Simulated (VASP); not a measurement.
A convergence study with VASP on MnCo (space group Pm-3m): a few settings are varied, all else stays as given below, so the limit is that of these other settings.

```
CELL_PARAMETERS angstrom
      2.85360     0.00000     0.00000
      0.00000     2.85360     0.00000
      0.00000     0.00000     2.85360
ATOMIC_POSITIONS crystal
  Mn 0.00000 0.00000 0.00000
  Co 0.50000 0.50000 0.50000
```

Calculation: PBEsol GGA, VASP's PBE PAW potentials (set 64) (plane waves; VASP). The last row used: 550 eV cut-off, 20×20×20 Γ-centred mesh, second-order Methfessel-Paxton smearing of 0.40 eV, potentials Mn_pv Co.

Other spin orders were not tried in this run.

```tsv
setting	E (eV/atom)	pressure (GPa)	moment (μB)	irreducible k-points
ISMEAR = -1, SIGMA = 0.01, 7×7×7 mesh	-8.6687	-9.41	4.038	20
ISMEAR = -1, SIGMA = 0.2, 7×7×7 mesh	-8.6691	-8.98	4.006	20
ISMEAR = 0, SIGMA = 0.01, 7×7×7 mesh	-8.6687	-9.43	4.038	20
ISMEAR = 0, SIGMA = 0.2, 7×7×7 mesh	-8.6700	-9.36	4.025	20
ISMEAR = 1, SIGMA = 0.01, 7×7×7 mesh	-8.6687	-9.40	4.037	20
ISMEAR = 1, SIGMA = 0.2, 7×7×7 mesh	-8.6689	-9.45	4.021	20
ISMEAR = 2, SIGMA = 0.01, 7×7×7 mesh	-8.6687	-9.54	4.032	20
ISMEAR = 2, SIGMA = 0.2, 7×7×7 mesh	-8.6687	-9.46	4.021	20
ISMEAR = -1, SIGMA = 0.05, 14×14×14 mesh	-8.6744	-9.36	4.032	120
ISMEAR = -1, SIGMA = 0.2, 14×14×14 mesh	-8.6698	-9.04	4.003	120
ISMEAR = 0, SIGMA = 0.05, 14×14×14 mesh	-8.6742	-9.37	4.035	120
ISMEAR = 0, SIGMA = 0.2, 14×14×14 mesh	-8.6745	-9.34	4.032	120
ISMEAR = 1, SIGMA = 0.05, 14×14×14 mesh	-8.6742	-9.37	4.036	120
ISMEAR = 1, SIGMA = 0.2, 14×14×14 mesh	-8.6745	-9.38	4.032	120
ISMEAR = 2, SIGMA = 0.05, 14×14×14 mesh	-8.6742	-9.37	4.036	120
ISMEAR = 2, SIGMA = 0.2, 14×14×14 mesh	-8.6745	-9.39	4.032	120
ISMEAR = -1, SIGMA = 0.05, 20×20×20 mesh	-8.6742	-9.33	4.039	286
ISMEAR = -1, SIGMA = 0.4, 20×20×20 mesh	-8.5949	-9.64	3.260	286
ISMEAR = 0, SIGMA = 0.05, 20×20×20 mesh	-8.6743	-9.36	4.039	286
ISMEAR = 0, SIGMA = 0.4, 20×20×20 mesh	-8.6741	-9.20	4.030	286
ISMEAR = 1, SIGMA = 0.05, 20×20×20 mesh	-8.6742	-9.37	4.038	286
ISMEAR = 1, SIGMA = 0.4, 20×20×20 mesh	-8.6748	-9.50	4.030	286
ISMEAR = 2, SIGMA = 0.05, 20×20×20 mesh	-8.6742	-9.37	4.038	286
ISMEAR = 2, SIGMA = 0.4, 20×20×20 mesh	-8.6734	-9.35	4.027	286
```

Left out are rungs that failed or repeat a setting and relaxations that didn't move; long series are thinned to 24 rows.

The structure comes from a computed database's MnCo entry (Pm-3m); how it stands against other phases isn't given here. The cell was not relaxed at this level.
